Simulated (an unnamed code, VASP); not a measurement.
# Zr3MoF in VASP and in the unnamed code

```
Zr Mo F
1.0
     4.46998    0.00000    0.00000
     0.00000    4.46998    0.00000
     0.00000    0.00000    4.46998
Zr Mo F
3 1 1
Cartesian
  2.2350 0.0000 0.0000
  0.0000 2.2350 0.0000
  0.0000 0.0000 2.2350
  0.0000 0.0000 0.0000
  2.2350 2.2350 2.2350
```

Change from the starting cell: species swapped into the RbCaBr3 type (Pm-3m, No. 221).

Alike in both runs: task relaxation of cell and atoms; functional PBE; k mesh 4 × 4 × 4; occupations gaussian, width 0.1 eV; collinear spin.

```csv
,VASP,unnamed code
version,VASP 6.6.1,unnamed code
potentials or method,"VASP PAW PBE potentials, release 64 (Zr_sv, Mo_sv, F)","scalar-relativistic, plane waves, PAW"
plane-wave cutoff (eV),600,420
valence electrons in the cell,57,57
```

VASP gave:

* gap on the k mesh at the Fermi level, each at its own relaxed structure (eV): none
* net moment per atom (μB): 0.00
* relaxed volume (Å³/atom): 25.57
* relaxed cell length with the largest relative difference (Å): 5.037
* energy change over the relaxation (meV/atom): -895

Question: What did the unnamed code give for the same quantities?

Answer: gap on the k mesh at the Fermi level, each at its own relaxed structure (eV): none; net moment per atom (μB): 0.00; relaxed volume (Å³/atom): 25.62; relaxed cell length with the largest relative difference (Å): 5.041; energy change over the relaxation (meV/atom): -879.

A gap of «none» marks a metal or a gap that the smearing closes. The unnamed code warned: «filled_band_counts_differ_across_k_points».

Caveats: the volume moved by over 15 % (VASP).

Cost of the runs:

- unnamed code: 43 s of wall time on 1 thread of an Arm Neoverse V2, started by `dft run input.yaml --threads 1 --pin off --max-ram 2048MiB --backend cpu --events-out ev --progress --plain --runs-dir out`.

Each time is that of a single run on a shared host, so it is rough. The unnamed code's time covers its whole relaxation, of 9 steps. The unnamed code was a development build. These times show the scale of the cost.
